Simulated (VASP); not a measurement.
# In2Au (Fm-3m) in VASP: single point with r2SCAN

Aim: the single point of In2Au with r2SCAN.

Everything below comes from runs of VASP 6.6.1. Logs are shortened: lines on timing, memory, paths and dates and some standing lists are left out, and cuts for length are marked.

### Step 1. The cell of the first run

It takes space group Fm-3m (No. 225, cubic). Conventional cell: a = 6.536 Å, b = 6.536 Å, c = 6.536 Å, α = 90.00°, β = 90.00°, γ = 90.00°. Au (site symmetry m-3m) has 8 In at 2.83 Å within 3.7 Å. Within 3.7 Å of In (site symmetry -43m) lie 4 Au at 2.83 Å and 6 In at 3.27 Å.

### Step 2. Single point, r2SCAN

POSCAR reads:

```
In2Au
1.0
    0.0000000000      3.2677880000      3.2677880000
    3.2677880000      0.0000000000      3.2677880000
    3.2677880000      3.2677880000      0.0000000000
Au In
1 2
Direct
    0.0000000000      0.0000000000      0.0000000000
    0.2500000000      0.2500000000      0.2500000000
    0.7500000000      0.7500000000      0.7500000000
```

INCAR.step1 reads:

```
PREC = Accurate
ENCUT = 550
ISMEAR = 0
SIGMA = 0.0103
LREAL = F
LASPH = T
NELM = 120
NBANDS = 26
GGA = PE
ALGO = Normal
EDIFF = 1E-5
LWAVE = T
LCHARG = F
GGA_COMPAT = F
```

INCAR.step2 reads:

```
PREC = Accurate
ENCUT = 550
EDIFF = 1E-6
ISMEAR = 0
SIGMA = 0.0103
LREAL = F
LASPH = T
NELM = 120
ALGO = Normal
ISIF = 2
LWAVE = F
LCHARG = F
METAGGA = R2SCAN
LMIXTAU = T
NBANDS = 26
ISTART = 1
GGA_COMPAT = F
```

KPOINTS reads:

```
Automatic mesh
0
Gamma
  7 7 7
```

Potentials or basis: VASP PAW PBE potentials, release 64 (Au, In_d).

The run is started by

```
> cat potpaw_PBE.64/Au/POTCAR potpaw_PBE.64/In_d/POTCAR > POTCAR
> cp INCAR.step1 INCAR
> mpirun -np 1 vasp_std > vasp.out
> cp INCAR.step2 INCAR
> mpirun -np 1 vasp_std > vasp.out
```

OUTCAR:

```text
PREC = Accurate
   ENCUT = 550
   EDIFF = 1E-6
   ISMEAR = 0
   LREAL = F
   LASPH = T
   NELM = 120
   ISIF = 2
   METAGGA = R2SCAN
   ISTART = 1

 ion  position               nearest neighbor table
   1  0.000  0.000  0.000-   2 2.83   3 2.83   3 2.83   3 2.83   3 2.83   2 2.83   2 2.83   2 2.83

   2  0.250  0.250  0.250-   1 2.83   1 2.83   1 2.83   1 2.83   3 3.27   3 3.27   3 3.27   3 3.27
                             3 3.27   3 3.27
   3  0.750  0.750  0.750-   1 2.83   1 2.83   1 2.83   1 2.83   2 3.27   2 3.27   2 3.27   2 3.27
                             2 3.27   2 3.27

  LATTYP: Found a face centered cubic cell.
 ALAT       =     6.5355760000

  Lattice vectors:

 A1 = (   0.0000000000,   3.2677880000,   3.2677880000)
 A2 = (   3.2677880000,   0.0000000000,   3.2677880000)
 A3 = (   3.2677880000,   3.2677880000,   0.0000000000)

Analysis of symmetry for initial positions (statically):
=====================================================================
 Subroutine PRICEL returns:
 Original cell was already a primitive cell.

 Routine SETGRP: Setting up the symmetry group for a
 face centered cubic supercell.

 Subroutine GETGRP returns: Found 48 space group operations
 (whereof 48 operations were pure point group operations)
 out of a pool of 48 trial point group operations.

The static configuration has the point symmetry O_h .

Analysis of symmetry for dynamics (positions and initial velocities):
=====================================================================
 Subroutine PRICEL returns:
 Original cell was already a primitive cell.

 Routine SETGRP: Setting up the symmetry group for a
 face centered cubic supercell.

 Subroutine GETGRP returns: Found 48 space group operations
 (whereof 48 operations were pure point group operations)
 out of a pool of 48 trial point group operations.

The dynamic configuration has the point symmetry O_h .

 Subroutine INISYM returns: Found 48 space group operations
 (whereof 48 operations are pure point group operations),
 and found     1 'primitive' translations

----------------------------------------------------------------------------------------

                                     Primitive cell

  volume of cell :      69.7897

  direct lattice vectors                    reciprocal lattice vectors
     0.000000000  3.267788000  3.267788000    -0.153008702  0.153008702  0.153008702
     3.267788000  0.000000000  3.267788000     0.153008702 -0.153008702  0.153008702
     3.267788000  3.267788000  0.000000000     0.153008702  0.153008702 -0.153008702

  length of vectors
     4.621350109  4.621350109  4.621350109     0.265018846  0.265018846  0.265018846

  position of ions in fractional coordinates (direct lattice)
     0.000000000  0.000000000  0.000000000
     0.250000000  0.250000000  0.250000000
     0.750000000  0.750000000  0.750000000

  ion indices of the primitive-cell ions
   primitive index   ion index
                 1           1
                 2           2
                 3           3

----------------------------------------------------------------------------------------

 KPOINTS: Automatic mesh

Automatic generation of k-mesh.
 Grid dimensions read from file:
 generate k-points for:    7    7    7

 Generating k-lattice:

  Cartesian coordinates                     Fractional coordinates (reciprocal lattice)
    -0.021858386  0.021858386  0.021858386     0.142857143  0.000000000  0.000000000
     0.021858386 -0.021858386  0.021858386     0.000000000  0.142857143  0.000000000
     0.021858386  0.021858386 -0.021858386     0.000000000  0.000000000  0.142857143

  Length of vectors
     0.037859835  0.037859835  0.037859835

  Shift w.r.t. Gamma in fractional coordinates (k-lattice)
     0.000000000  0.000000000  0.000000000

 Subroutine IBZKPT returns following result:
 ===========================================

 Found     20 irreducible k-points:

 Following reciprocal coordinates:
            Coordinates               Weight
  0.000000  0.000000  0.000000      1.000000
  0.142857  0.000000  0.000000      8.000000
  0.285714  0.000000  0.000000      8.000000
  0.428571  0.000000  0.000000      8.000000
  0.142857  0.142857  0.000000      6.000000
  0.285714  0.142857  0.000000     24.000000
[... 12 lines left out ...]
 -0.428571  0.428571  0.142857     24.000000
 -0.285714  0.428571  0.142857     24.000000
   k-points           NKPTS =     20   k-points in BZ     NKDIM =     20   number of bands    NBANDS=     26
   number of dos      NEDOS =    301   number of ions     NIONS =      3
   total plane-waves  NPLWV =  46656
   dimension x,y,z NGX =    36 NGY =   36 NGZ =   36
   dimension x,y,z NGXF=    72 NGYF=   72 NGZF=   72
   ions per type =               1   2
   NGX,Y,Z   is equivalent  to a cutoff of  12.95, 12.95, 12.95 a.u.
   NGXF,Y,Z  is equivalent  to a cutoff of  25.90, 25.90, 25.90 a.u.
 SYSTEM =  unknown system
   PREC   = accura    normal or accurate (medium, high low for compatibility)
   ISTART =      1    job   : 0-new  1-cont  2-samecut
   ICHARG =      0    charge: 1-file 2-atom 10-const
   ISPIN  =      1    spin polarized calculation?
   LNONCOLLINEAR =      F non collinear calculations
   LSORBIT =      F    spin-orbit coupling
   LASPH  =      T    aspherical Exc in radial PAW
   ENCUT  =  550.0 eV  40.42 Ry    6.36 a.u.   8.84  8.84  8.84*2*pi/ulx,y,z
   NELM   =    120;   NELMIN=  2; NELMDL=  0     # of ELM steps
   EDIFF  = 0.1E-05   stopping-criterion for ELM
   LREAL  =      F    real-space projection
   EDIFFG = 0.1E-04   stopping-criterion for IOM
   NSW    =      0    number of steps for IOM
   IBRION =     -1    ionic relax: 0-MD 1-quasi-New 2-CG
   NFREE  =      0    steps in history (QN), initial steepest desc. (CG)
   ISIF   =      2    stress and relaxation
   ISYM   =      2    0-nonsym 1-usesym 2-fastsym
   POTIM  = 0.5000    time-step for ionic-motion
   TEBEG  =    0.0;   TEEND  =   0.0 temperature during run
   PSTRESS=    0.0 pullay stress
   NELECT =      37.0000    total number of electrons
   NUPDOWN=      -1.0000    fix difference up-down
   EMIN   =  10.00;   EMAX   =-10.00  energy-range for DOS
   EFERMI =   0.00;   METHOD = LEGACY
   ISMEAR =     0;   SIGMA  =   0.01  broadening in eV -4-tet -1-fermi 0-gaus
   EFERMI_NEDOS =   21; number of points for ismear=-14 and -15
   IALGO  =     38    algorithm
   IMIX   =      4    mixing-type and parameters
     AMIX     =   0.40;   BMIX     =  1.00
     AMIX_MAG =   1.60;   BMIX_MAG =  1.00
  volume/ion in A,a.u.               =      23.26       156.99
  Fermi-wavevector in a.u.,A,eV,Ry     =   1.324987  2.503862 23.886250  1.755590
  Thomas-Fermi vector in A             =   2.454481
   LORBIT       =      0    0 simple, 1 ext, 2 COOP (PROOUT), +10 PAW based schemes
   METAGGA = R2SCAN    functional components
   LHFCALC =     F    Hartree Fock is set to
   AEXX    =    0.0000 exact exchange contribution
   IVDW    =     0    specifies the selected vdW correction
   LEPSILON=     F    determine dielectric tensor
   LRPA    =     F    only Hartree local field effects (RPA)
 non-spin polarized calculation
 Gauss-broadening in eV      SIGMA  =   0.01
  energy-cutoff  :      550.00
  volume of cell :       69.79
 maximum number of plane-waves:      2085
   NGX = 17   NGY = 17   NGZ = 17

 number of electron      36.9999993 magnetization

 Free energy of the ion-electron system (eV)
  ---------------------------------------------------
  ext. energy  EPLUGINS =         0.00000000
  ---------------------------------------------------
  free energy    TOTEN  =       -96.66019141 eV

  energy without entropy =      -96.65998922  energy(sigma->0) =      -96.66009032

 E-fermi :   7.9235     XC(G=0): -11.5291

 val. band max:        7.8774787799   @ k =   0.4286   0.1429   0.0000
 cond. band min:       7.9242488677   @ k =  -0.2857   0.2857   0.0000
 fundamental gap:      0.0467700878
 Fermi energy:         7.9234868014

 k-point     1 :       0.0000    0.0000    0.0000
  band No.  band energies     occupation
      1      -7.6250      2.00000
      2      -7.6250      2.00000
      3      -7.4700      2.00000
      4      -7.4700      2.00000
      5      -7.4700      2.00000
      6      -7.1906      2.00000
[... 18 lines left out ...]
     25      13.8040      0.00000
     26      13.8040      0.00000

 k-point     2 :       0.1429    0.0000    0.0000
  band No.  band energies     occupation
      1      -7.5944      2.00000
      2      -7.5944      2.00000
      3      -7.4692      2.00000
      4      -7.4554      2.00000
      5      -7.4554      2.00000
      6      -7.2031      2.00000
[... 18 lines left out ...]
     25      13.9680      0.00000
     26      13.9680      0.00000

 k-point     3 :       0.2857    0.0000    0.0000
  band No.  band energies     occupation
      1      -7.5089      2.00000
      2      -7.5089      2.00000
      3      -7.4514      2.00000
      4      -7.4147      2.00000
      5      -7.4147      2.00000
      6      -7.2394      2.00000
[... 18 lines left out ...]
     25      15.2362      0.00000
     26      15.2362      0.00000

 k-point     4 :       0.4286    0.0000    0.0000
  band No.  band energies     occupation
      1      -7.4062      2.00000
      2      -7.3872      2.00000
      3      -7.3872      2.00000
      4      -7.3564      2.00000
      5      -7.3564      2.00000
      6      -7.2943      2.00000
[... 18 lines left out ...]
     25      16.8666      0.00000
     26      16.8666      0.00000
[... 380 lines left out ...]
      1      -7.4871      2.00000
      2      -7.4556      2.00000
      3      -7.3946      2.00000
      4      -7.3663      2.00000
      5      -7.3418      2.00000
      6      -7.2982      2.00000
[... 18 lines left out ...]
     25      16.2115      0.00000
     26      17.7826      0.00000

 k-point    19 :      -0.4286    0.4286    0.1429
  band No.  band energies     occupation
      1      -7.5323      2.00000
      2      -7.5131      2.00000
      3      -7.4254      2.00000
      4      -7.3417      2.00000
      5      -7.3293      2.00000
      6      -7.3068      2.00000
[... 18 lines left out ...]
     25      17.5544      0.00000
     26      19.1626      0.00000

 k-point    20 :      -0.2857    0.4286    0.1429
  band No.  band energies     occupation
      1      -7.4771      2.00000
      2      -7.4730      2.00000
      3      -7.4631      2.00000
      4      -7.3900      2.00000
      5      -7.3192      2.00000
      6      -7.3093      2.00000
[... 18 lines left out ...]
     25      17.8513      0.00000
     26      18.5450      0.00000

------------------------ aborting loop because EDIFF is reached ----------------------------------------

  FORCE on cell =-STRESS in cart. coord.  units (eV):
  Direction    XX          YY          ZZ          XY          YZ          ZX
  --------------------------------------------------------------------------------------
  -------------------------------------------------------------------------------------
  Total        0.5416403      0.5416403      0.5416403      0.0000000      0.0000000      0.0000000
  in kB       12.4345472     12.4345472     12.4345472      0.0000000      0.0000000      0.0000000
  external PRESSURE =      12.4345472 kB  Pullay stress =       0.0000000 kB

 VOLUME and BASIS-vectors are now :
 -----------------------------------------------------------------------------
  energy-cutoff  :      550.00
  volume of cell :       69.79
      direct lattice vectors                 reciprocal lattice vectors
     0.000000000  3.267788000  3.267788000    -0.153008702  0.153008702  0.153008702
     3.267788000  0.000000000  3.267788000     0.153008702 -0.153008702  0.153008702
     3.267788000  3.267788000  0.000000000     0.153008702  0.153008702 -0.153008702

 POSITION                                       TOTAL-FORCE (eV/Angst)
 -----------------------------------------------------------------------------------
      0.00000      0.00000      0.00000         0.000000      0.000000      0.000000
      1.63389      1.63389      1.63389         0.000000      0.000000      0.000000
      4.90168      4.90168      4.90168        -0.000000     -0.000000     -0.000000
 -----------------------------------------------------------------------------------
    total drift:                                0.000000      0.000000      0.000000

  FREE ENERGIE OF THE ION-ELECTRON SYSTEM (eV)
  ---------------------------------------------------
  free  energy   TOTEN  =       -96.6601914132 eV

  energy  without entropy=      -96.6599892174  energy(sigma->0) =      -96.66009032
```

Wall time 2.2 min (1 thread of Intel Xeon (Emerald Rapids), shared host); peak memory 0.23 GiB.

Results:

```
Free energy            : -96.6602 eV
Pressure               : 1.2 GPa
Band gap on the k mesh : zero (an odd number of electrons rules out a gap without spin polarisation)
```

Levels at points of the mesh, in eV from the Fermi level:
| k point | band 14 | band 15 | band 16 | band 17 | band 18 | band 19 | band 20 | band 21 | band 22 | band 23 |
| --- | --- | --- | --- | --- | --- | --- | --- | --- | --- | --- |
| (0.00, 0.00, 0.00) | -5.96 | -5.09 | -5.09 | 0.51 | 3.16 | 3.16 | 3.16 | 3.77 | 3.77 | 3.77 |

Caveat: the PAW data sets were made with another functional, which shifts forces and pressure a little; spin-orbit coupling is left out, which moves the levels of the heavy elements.

The gap in the log of VASP goes by the Fermi energy; the results here count the filled bands.